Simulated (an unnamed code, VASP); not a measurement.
# ZrTeSe in two plane-wave programs, part 2 of 2

One calculation is typed for both programs; each brings its own data sets. How far apart do they land? The cell is taken from a series of runs on this material, whose earlier steps may have relaxed, scaled, displaced or heated it; both programs get it as it stands.

VASP 6.6.1 and the unnamed code.

So far: The starting structure; VASP: zone-centre phonons, PBE, pair 1.

### Step 3. The unnamed code: zone-centre phonons, PBE, pair 1

Level of this step: the unnamed code beside VASP: Kohn-Sham DFT, plane waves, PBE (unnamed code).

The unnamed code runs on its PAW soft_1 files.

The same cell, functional, mesh and smearing now go to the unnamed code, which takes its cutoff from its data sets.

File input.yaml:

```yaml
crystal:
  lattice:
    - [3.9667623093, 0.0, 0.0]
    - [-1.9833811547, 3.3679577751, 0.0]
    - [0.0, 0.0, 30.0]
  atoms:
    - { symbol: Zr, position: [-0.0004987642, -0.0009975284, 0.3367849464] }
    - { symbol: Se, position: [0.3352695488, 0.6705390975, 0.3854235717] }
    - { symbol: Te, position: [0.6652292154, 0.3304584309, 0.2744581486] }
  periodic: [true, true, false]
kpoints:
  mp_grid: { grid: [12, 12, 1] }
hamiltonian:
  xc: pbe
  pseudopotentials: { kind: paw, paw: { folder: soft_1 } }
scf:
  occupations: { method: methfessel_paxton, width: 0.2 }
output:
  eigenvalues: true
phonons:
  method: dfpt
```

Started as:

```bash
$ dft run input.yaml --threads 4 --pin off --max-ram 16384MiB --backend cpu --events-out ev --progress --plain --runs-dir out
```

Numbers of over 12 decimals in the logs are rounded to 6 here.

Output:

```text
zone centre: on kpoints.mp_grid the ground state, and the responses unless they are solved on pairs of k-points, stand on 43 of the mesh's 144 k-points, reduced under 2 symmetry operations, with k and −k counted as one. Each operation leaves every solved displacement unchanged or reverses it
Engine: dft, aarch64-unknown-linux-gnu
Pseudopotentials: kind: paw
Pseudopotential: Zr, paw, valence charge 12, recommended cutoff 420 eV (normal), soft_1/Zr.paw
Pseudopotential: Se, paw, valence charge 16, recommended cutoff 420 eV (normal), soft_1/Se.paw
Pseudopotential: Te, paw, valence charge 16, recommended cutoff 420 eV (normal), soft_1/Te.paw
Functional definition: PBE
  parameter kappa = 0.804
  parameter beta = 0.066725
  exchange = pbe_x(kappa = kappa, mu = beta*pi^2/3)
  correlation = pbe_c(beta = beta)
Crystal: 3 atoms, lattice volume = 400.797 Å³
Basis set: ecut = 420 eV, 7925 PW (Γ), exchange–correlation on 54×54×432 points (8 copies of the dense FFT grid, shifted against one another)
Bands: 27, of which v1, the nominal top of the filled ones, is band 22 counted from 1 (21 counted from 0)
Symmetry: 2 space group operations
k-points: 43 of 144 (time reversal used)
Non-local potential: Zr, projectors of the file, l = 0: 3, l = 1: 2, l = 2: 2, l = 3: 1
Non-local potential: Se, projectors of the file, l = 0: 2, l = 1: 2, l = 2: 3, l = 3: 1
Non-local potential: Te, projectors of the file, l = 0: 2, l = 1: 2, l = 2: 2, l = 3: 1
PAW form: soft (Blöchl's): semilocal exchange-correlation on the pseudo side does not see the compensation charge
PAW one-centre angular grid: Zr, 590 points (default); XC on 64 Gauss nodes
PAW one-centre angular grid: Se, 590 points (default); XC on 64 Gauss nodes
PAW one-centre angular grid: Te, 590 points (default); XC on 64 Gauss nodes
Initial density: superposition of atomic densities (neutral atoms: chi_scale 0, normalization atom)
Initial wavefunctions: pseudopotential atomic-orbital guess
Functional: x = pbe(κ = 0.804, μ = 0.219515), c = pbe(β = 0.066725)
SCF iter   1: F=—  HF=-16636.710371 eV  |F-HF|=—  |Δ(HF+E_count)|=         —  Δρ=1.48e-2  dr2=1.40e0  ethr=3.10e-3  ⟨swp⟩=12.8  Hψ=7834  notcnv=0
preconditioner: auto → LDOS  [insulator: Δε(μ)=0.189 eV  Ē_g=7.588 eV  σ=0.200 eV  W_gap=0.71  n_scr=44 (ndim 8)  ℏωp=7.4 eV  f_vac=0.752  D(μ)=0.23/eV (n_scr^D=2)  ε∞_Penn≈2.0  β→1.0]
SCF iter   2: F=—  HF=-16637.005918 eV  |F-HF|=—  |Δ(HF+E_count)|=   2.96e-1  S|Δr|=    0.00e0  Δρ=1.58e-2  dr2=2.62e0  ethr=3.10e-3  ⟨swp⟩=4.0  Hψ=3087  notcnv=0  defer=6
SCF iter   3: F=—  HF=-16636.366152 eV  |F-HF|=—  |Δ(HF+E_count)|=   6.40e-1  S|Δr|=    0.00e0  Δρ=2.07e-3  dr2=8.10e-2  ethr=3.10e-3  ⟨swp⟩=5.1  Hψ=3121  notcnv=0  defer=6
SCF iter   4: F=—  HF=-16636.364454 eV  |F-HF|=—  |Δ(HF+E_count)|=   1.70e-3  S|Δr|=    0.00e0  Δρ=1.36e-3  dr2=3.96e-2  ethr=1.84e-4  ⟨swp⟩=2.2  Hψ=1854  notcnv=0  defer=4
SCF iter   5: F=—  HF=-16636.361113 eV  |F-HF|=—  |Δ(HF+E_count)|=   3.34e-3  S|Δr|=    0.00e0  Δρ=4.80e-4  dr2=3.62e-3  ethr=9.01e-5  ⟨swp⟩=2.3  Hψ=1585  notcnv=0  defer=4
SCF iter   6: F=—  HF=-16636.360325 eV  |F-HF|=—  |Δ(HF+E_count)|=   7.88e-4  S|Δr|=    0.00e0  Δρ=1.52e-4  dr2=2.04e-4  ethr=8.24e-6  ⟨swp⟩=3.0  Hψ=1899  notcnv=0  defer=4
SCF iter   7: F=—  HF=-16636.360340 eV  |F-HF|=—  |Δ(HF+E_count)|=   1.59e-5  S|Δr|=    0.00e0  Δρ=4.36e-5  dr2=1.26e-5  ethr=4.63e-7  ⟨swp⟩=2.9  Hψ=1915  notcnv=0  defer=4
SCF iter   8: F=—  HF=-16636.360347 eV  |F-HF|=—  |Δ(HF+E_count)|=   6.41e-6  S|Δr|=    0.00e0  Δρ=1.18e-5  dr2=5.89e-7  ethr=2.86e-8  ⟨swp⟩=3.3  Hψ=2165  notcnv=0  defer=4
SCF iter   9: F=—  HF=-16636.360423 eV  |F-HF|=—  |Δ(HF+E_count)|=   7.62e-5  S|Δr|=    0.00e0  Δρ=3.02e-6  dr2=5.68e-8  ethr=1.34e-9  ⟨swp⟩=3.8  Hψ=2666  notcnv=0  defer=4
SCF iter  10: F=—  HF=-16636.360423 eV  |F-HF|=—  |Δ(HF+E_count)|=   1.43e-7  S|Δr|=    0.00e0  Δρ=8.76e-7  dr2=2.41e-9  ethr=1.29e-10  ⟨swp⟩=3.6  Hψ=2400  notcnv=0  defer=4
SCF iter  11: F=—  HF=-16636.360423 eV  |F-HF|=—  |Δ(HF+E_count)|=   2.70e-8  S|Δr|=    0.00e0  Δρ=1.82e-7  dr2=1.20e-10  ethr=5.47e-12  ⟨swp⟩=3.2  Hψ=2236  notcnv=0  defer=4
SCF iter  12: F=—  HF=-16636.360423 eV  |F-HF|=—  |Δ(HF+E_count)|=   2.13e-9  S|Δr|=    0.00e0  Δρ=5.11e-8  dr2=1.30e-11  ethr=1.00e-12  ⟨swp⟩=2.9  Hψ=2174  notcnv=0  defer=4
SCF iter  13: F=-16636.360423 eV  HF=-16636.360423 eV  |F-HF|=4.73e-11  |Δ(HF+E_count)|=  3.17e-10  S|Δr|=    0.00e0  Δρ=1.09e-8  dr2=9.53e-13  ethr=1.00e-12  ⟨swp⟩=13.8  Hψ=7780  notcnv=0
SCF 1 converged in 13 iterations: F = -16636.360423 eV  dr2 = 9.53e-13
  greatest PAW one-centre occupation: 1.000 electrons in one spin orbital (limit 2), on the Se atom at site 1 (counted from 0), in its partial waves of l = 2
DFPT response loops at Γ: preconditioner auto → none (partly filled bands, converged f_vac=0.760); β = 0.50; Broyden in place of MSR1
SCF converged after 13 iterations
Stability not checked: this state was not tested for a lower state beside it, because cold or Methfessel-Paxton smearing, or corrected tetrahedra, fill the levels in a way that the test cannot read (fill_not_monotonic; see scf.lower_state_search)
Free energy (F): -16636.360423 eV
Harris-Foulkes:  -16636.360423 eV  (|F-HF|=4.73e-11)
Internal energy: -16636.362079 eV  (E = F + TS)
E sigma→0 (E₀):  -16636.360837 eV
Entropy (-TS):   0.001656 eV (0.552 meV/atom)
Fermi energy:    -4.900994 eV
Step filling:    the computed levels leave a gap of 0.0031 eV = 0.0 smearing widths at the electron count; against every level under it full and every level over it empty, smearing changes F+E_penalty+E_count by -0.436 meV and its σ→0 estimate by -0.850 meV
--- Per-component energies (eV) ---
  E_band       = -1399.463137
  E_kinetic    = 596.996250
  E_local      = -80667.431175  (includes V_loc(G=0)·N_el)
  E_nonlocal   = -214.623888
  E_hartree    = 39970.018823
  E_xc         = -361.832108
  E_vxc        = -374.432770  (∫ρ·V_xc dr)
  E_paw        = -9765.915054  (= ΣΔE_a)
  E_vpaw       = -680.008867  (= ΣTr[D̂ρ^β])
  E_aug_tail   = -0.000314  (compensation charges beyond the density's cutoff)
  E_ewald      = 33806.425387
  E_smearing   = 0.001656  (= −TS)
  E_closure    = 0.000000  (closes the sum)
  Σ components = -16636.360423   (vs F -16636.360423, Δ=0.00e0)
--- Band table (eV; the first three rows and the last of 43) ---
  k-point 0: bands = [... 18 lower, -7.7483, -6.4627, -4.8589, -4.7445, -4.3910, -4.2736, -3.7481, -1.2212, ... 1 higher]
  k-point 1: bands = [... 18 lower, -7.8359, -6.3005, -5.4109, -5.2154, -4.1784, -4.0224, -3.5474, -1.5356, ... 1 higher]
  k-point 2: bands = [... 18 lower, -7.7881, -6.5338, -6.0034, -5.6443, -4.2903, -3.5781, -3.2922, -1.9572, ... 1 higher]
  k-point 42: bands = [... 18 lower, -8.0207, -7.5911, -7.2404, -6.6720, -3.8820, -3.3570, -2.9833, -1.8477, ... 1 higher]
--- Phonons (Γ-DFPT): 9 representative perturbations + reference, on 43 of 144 k-points (Σ response iterations 43) ---
  k mesh reduced under 2 symmetry operations, with k and −k counted as one. Each operation leaves every solved displacement unchanged or reverses it
  ASR residual: 5.662e-5 → 0.000e0 eV/Å²; symmetrization residual: 5.810e-5 eV/Å²
  ASR residual per site (eV/Å²): 5.66e-5 1.86e-5 4.93e-5
  Γ frequencies (cm⁻¹): 0.00 0.00 0.00 91.48 91.78 139.90 139.95 152.49 231.04
  non-analytic LO–TO correction: not included (Born effective charges unavailable; polar crystals: no LO–TO splitting at Γ)
```

Elapsed: 2.5 min, on 4 threads of Arm Neoverse V2, shared host; peak memory 1.9 GiB.

Reading the cycles: dr2 is the Hartree energy of the density residual (eV), the measure of convergence; HF is the Harris–Foulkes estimate of the energy, which meets the free energy F at convergence.

### Step 4. Side by side

Known differences besides the potentials themselves: the unnamed code cuts the interaction across the vacuum, VASP repeats the sheet without a dipole correction; the data sets hold 44 valence electrons in the unnamed code (on its PAW soft_1 files) and 24 in VASP; the cutoff is 420 eV in the unnamed code and 500 eV in VASP. Total energies have different zeros and are not compared.

The two programs side by side:

| quantity | unnamed code | VASP | difference |
| --- | --- | --- | --- |
| optical mode 1 (cm⁻¹) | 91.5 | 91.5 | -0.03 % |
| optical mode 2 (cm⁻¹) | 91.8 | 92.1 | -0.36 % |
| optical mode 3 (cm⁻¹) | 139.9 | 140.5 | -0.40 % |
| optical mode 4 (cm⁻¹) | 139.9 | 140.7 | -0.55 % |
| optical mode 5 (cm⁻¹) | 152.5 | 152.7 | -0.14 % |
| optical mode 6 (cm⁻¹) | 231.0 | 231.0 | +0.00 % |

Modes are paired by rising frequency, not by their patterns, so a pair may set unlike modes beside each other; they are those without the splitting of longitudinal modes. Where the cell holds vacuum, a pressure given here is an average over it and none of the material.

### Step 5. VASP: zone-centre phonons, PBE, pair 2

Second derivatives magnify differences that forces hide, and they need a tight electronic threshold.

File INCAR:

```
SYSTEM = ZrTeSe
PREC = Accurate
ENCUT = 500
EDIFF = 1E-08
NELM = 120
ISMEAR = 1
SIGMA = 0.2
LREAL = .FALSE.
ALGO = Normal
GGA = PE
NBANDS = 18
LASPH = .TRUE.
LORBIT = 11
LWAVE = .FALSE.
LCHARG = .FALSE.
ISIF = 2
IBRION = 8
GGA_COMPAT = .FALSE.
NELMDL = -8
KPAR = 2
```

File POSCAR:

```
ZrTeSe
1.0
    3.8889826561      0.0000000000      0.0000000000
   -1.9444913281      3.4353169305      0.0000000000
    0.0000000000      0.0000000000     30.0000000000
Zr Se Te
1 1 1
Direct
    0.0003976882      0.0007953765      0.3367842298
    0.3314820546      0.6629641093      0.3854257564
    0.6681202570      0.3362405142      0.2744566805
```

File KPOINTS:

```
Automatic mesh
0
Gamma
12 12 1
0 0 0
```

PAW data sets: Zr_sv, Se and Te (PBE family, release 64).

Started as:

```bash
$ mpirun -np 2 vasp_std
```

Output:

```text
[... set-up lines as in an earlier step ...]
 entering main loop
       N       E                     dE             d eps       ncg     rms          rms(c)
DAV:   1     0.160737551658E+03    0.16074E+03   -0.92818E+03  1988   0.911E+02
DAV:   2    -0.550469941427E-01   -0.16079E+03   -0.15703E+03  2110   0.201E+02
DAV:   3    -0.188259918647E+02   -0.18771E+02   -0.18700E+02  2774   0.640E+01
DAV:   4    -0.199572125828E+02   -0.11312E+01   -0.11289E+01  2384   0.120E+01
[...]
DAV:  29    -0.185199374054E+02   -0.17232E-07    0.10314E-09  1400   0.269E-05    0.133E-05
DAV:  30    -0.185199374211E+02   -0.15646E-07    0.10269E-09  1288   0.244E-05    0.271E-06
DAV:  31    -0.185199374235E+02   -0.23774E-08    0.10787E-09  1062   0.874E-06
   1 F= -.18519937E+02 E0= -.18520470E+02  d E =0.159913E-02
 Linear response reoptimize wavefunctions to high precision
DAV:   1    -0.185199374253E+02   -0.18822E-08    0.10885E-09  1304   0.656E-06
DAV:   2    -0.185199374253E+02    0.26375E-10    0.10814E-09  1046   0.211E-06
[...]
RMM:  11    -0.439356604720E-01   -0.50220E-07    0.10557E-08  4083   0.464E-04    0.534E-05
RMM:  12    -0.439357026221E-01   -0.42150E-07   -0.12725E-07  4099   0.267E-04    0.151E-05
RMM:  13    -0.439357034706E-01   -0.84852E-09   -0.28060E-08  4133   0.158E-04    0.121E-05
 first order change of Fermi-energy  -0.45739E-01
 force on displaced ion       3 direction 2 :   0.000  -2.411   0.161
 Linear response progress:
  Degree of freedom:   9/  9
       N       E                     dE             d eps       ncg     rms          rms(c)
RMM:   1    -0.812554703375E-01   -0.81255E-01    0.15106E-03  3951   0.844E-01
RMM:   2    -0.770112018818E-01    0.42443E-02   -0.62435E-03  3236   0.303E-01    0.129E-01
RMM:   3    -0.769767751863E-01    0.34427E-04   -0.51822E-04  3176   0.106E-01    0.877E-02
RMM:   4    -0.770213971025E-01   -0.44622E-04   -0.17281E-04  3456   0.494E-02    0.574E-02
[...]
RMM:  16    -0.770783680271E-01   -0.40832E-07   -0.38669E-07  3885   0.861E-05    0.107E-05
RMM:  17    -0.770783908572E-01   -0.22830E-07   -0.14603E-07  3983   0.457E-05    0.565E-06
RMM:  18    -0.770783901830E-01    0.67419E-09    0.16506E-09  3671   0.293E-05    0.478E-06
 first order change of Fermi-energy  -0.40581E+00
 force on displaced ion       3 direction 3 :  -0.000   0.149  -7.615
 Linear response finished
```

From OUTCAR (step 5):

```text
  Total       -0.1398685     -0.7858661      0.0353429      0.0000000     -0.0008508      0.0000000
  in kB       -0.5591218     -3.1414857      0.1412824      0.0000000     -0.0034012      0.0000000
  external PRESSURE =      -1.1864417 kB  Pullay stress =       0.0000000 kB

 POSITION                                       TOTAL-FORCE (eV/Angst)
 -----------------------------------------------------------------------------------
     -0.00000      0.00273     10.10353        -0.000000      0.000495     -0.001681
     -0.00000      2.27749     11.56277         0.000000     -0.000425      0.014582
      1.94449      1.15509      8.23370         0.000000     -0.000070     -0.012901
 -----------------------------------------------------------------------------------
    total drift:                               -0.000001     -0.000260     -0.000046

[... 1 part as in an earlier step ...]

[... 1 further part left out ...]
```

### Step 6. The unnamed code: zone-centre phonons, PBE, pair 2

The same cell, functional, mesh and smearing now go to the unnamed code, which takes its cutoff from its data sets.

The cell is taken from a series of runs on this material, whose earlier steps may have relaxed, scaled, displaced or heated it; both programs get it as it stands.

input.yaml, the sections that differ from step 3:

```yaml
crystal:
  lattice:
    - [3.8889826561, 0.0, 0.0]
    - [-1.9444913281, 3.4353169305, 0.0]
    - [0.0, 0.0, 30.0]
  atoms:
    - { symbol: Zr, position: [0.0003976882, 0.0007953765, 0.3367842298] }
    - { symbol: Se, position: [0.3314820546, 0.6629641093, 0.3854257564] }
    - { symbol: Te, position: [0.6681202571, 0.3362405142, 0.2744566805] }
  periodic: [true, true, false]
# kpoints, hamiltonian, scf, output, phonons: as in step 3
```

Started as:

```bash
$ dft run input.yaml --threads 4 --pin off --max-ram 16384MiB --backend cpu --events-out ev --progress --plain --runs-dir out
```

Output:

```text
[...]
Crystal: 3 atoms, lattice volume = 400.797 Å³
Basis set: ecut = 420 eV, 7929 PW (Γ), exchange–correlation on 54×54×432 points (8 copies of the dense FFT grid, shifted against one another)
Bands: 27, of which v1, the nominal top of the filled ones, is band 22 counted from 1 (21 counted from 0)
Symmetry: 2 space group operations
k-points: 43 of 144 (time reversal used)
[...]
k-point 2: bands = [... 18 lower, -7.6685, -6.6182, -6.0532, -5.4778, -4.3729, -3.4946, -3.2595, -2.0084, ... 1 higher]
  k-point 42: bands = [... 18 lower, -8.0418, -7.5398, -7.2662, -6.6740, -3.9212, -3.3980, -2.7897, -1.9028, ... 1 higher]
[...]
ASR residual: 5.691e-5 → 0.000e0 eV/Å²; symmetrization residual: 4.050e-5 eV/Å²
  ASR residual per site (eV/Å²): 3.06e-5 3.04e-5 5.69e-5
  Γ frequencies (cm⁻¹): 0.00 0.00 0.00 91.56 91.67 139.81 139.98 152.43 231.03
[...]
[key lines of the parts left out:]
SCF converged after 13 iterations
Free energy (F): -16636.360389 eV
Fermi energy:    -4.900658 eV
```

Elapsed: 2.5 min, on 4 threads of Arm Neoverse V2, shared host; peak memory 1.9 GiB.

### Step 7. Comparison

What differs besides the data sets and the points named for the pairs above, as far as they apply: the data sets hold 44 valence electrons in the unnamed code (on its PAW soft_1 files) and 24 in VASP. Total energies have different zeros and are not compared.

Compared:

| quantity | unnamed code | VASP | difference |
| --- | --- | --- | --- |
| optical mode 1 (cm⁻¹) | 91.6 | 91.8 | -0.29 % |
| optical mode 2 (cm⁻¹) | 91.7 | 92.3 | -0.64 % |
| optical mode 3 (cm⁻¹) | 139.8 | 140.6 | -0.59 % |
| optical mode 4 (cm⁻¹) | 140.0 | 140.9 | -0.68 % |
| optical mode 5 (cm⁻¹) | 152.4 | 152.7 | -0.14 % |
| optical mode 6 (cm⁻¹) | 231.0 | 231.0 | +0.00 % |

Modes are paired by rising frequency, not by their patterns, so a pair may set unlike modes beside each other; they are those without the splitting of longitudinal modes. Where the cell holds vacuum, a pressure given here is an average over it and none of the material.

### Step 8. Summary of results

| Quantity | Value |
| --- | --- |
| r.m.s. difference of the optical zone-centre modes, each program's sorted by frequency (zone-centre phonons, PBE, pair 1) | 0.42 cm⁻¹ |
| difference in optical mode 4 (zone-centre phonons, PBE, pair 1) | -0.5 % |
| r.m.s. difference of the optical zone-centre modes, each program's sorted by frequency (zone-centre phonons, PBE, pair 2) | 0.59 cm⁻¹ |
| difference in optical mode 4 (zone-centre phonons, PBE, pair 2) | -0.7 % |

In words: The r.m.s. difference of the optical zone-centre modes, each program's sorted by frequency is 0.42 cm⁻¹ (zone-centre phonons, PBE, pair 1). The data sets hold unlike numbers of valence electrons (44 in the unnamed code and 24 in VASP), so part of the differences may come from the potentials. Among the rows given in per cent, the largest difference of the zone-centre phonons, PBE, pair 1 pair is in optical mode 4, -0.5 %. Among the rows given in per cent, the largest difference of the zone-centre phonons, PBE, pair 2 pair is in optical mode 4, -0.7 %. Such differences can come from data sets, numerical settings and the points named under the comparisons, not from the functional's error against experiment.

[Lines on the potential files, build, host, timing and source positions are cut from VASP's logs without a mark.]

[Logs are printed without paths, hosts, clocks, repeated set-up lines and the standing remarks that a program may print on its own settings, such as how far it seeks lower states.]

[Hosts, paths, dates, database ids (printed as entryN), source tags and the programs' standing remarks are cut or masked in the printed files.]

[VASP runs that did not converge can be left out without a line of their own.]
